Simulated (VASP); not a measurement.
PtTe2 (1T layered) is relaxed at rising pressure, each step from the one before. Symmetry mostly holds the structure type, and other phases were not tried. The mesh follows the cell, and a change of mesh leaves a small step in the series.

Consider the following.

PtTe₂ is modelled in the trigonal space group P-3m1 (No. 164), Pearson symbol hP3. Cell: a = b = 4.0434 Å, c = 5.1224 Å, α = β = 90.00°, γ = 120.00°. Te on 2d is surrounded by 3 Pt at 2.694 Å (trigonal pyramidal). Pt on 1a sees 6 Te at 2.694 Å (octahedral). (Neighbours: up to the widest gap in distance over summed covalent radii, below 1.35, at either atom; cation-cation and far metal-metal contacts left out.)

Method: PBEsol GGA, VASP's PBE PAW potentials (set 64) (plane waves; VASP 6.6.1). Run with 500 eV cut-off, 9×9×6 Γ-centred mesh, first-order Methfessel-Paxton smearing of 0.10 eV, potentials Te Pt.

Unless said otherwise, spin-orbit coupling is left out, though it shifts the bands of the heavy elements here.

```tsv
P (GPa)	V (Å³/atom)	H − H(0) (eV/atom)	space group	gap on the mesh (eV)	k-mesh
0	24.18	0.000	P-3m1	0.00	9×9×6
5	?	?	P-3m1	0.00	9×9×6
10	21.78	1.428	P-3m1	0.00	9×9×7
20	?	?	P-3m1	0.00	9×9×7
30	19.39	3.981	P-3m1	0.00	9×9×7
45	18.29	5.742	P-3m1	0.00	9×9×7
```

**Question.** Some entries are withheld; supply them.

**Answer.** 
- 5, V (Å³/atom): 22.84
- 5, H − H(0) (eV/atom): 0.732
- 20, V (Å³/atom): 20.40
- 20, H − H(0) (eV/atom): 2.741

Pressures at which the relaxation failed are left out.

The compound is PtTe2 in the 1T layered structure.
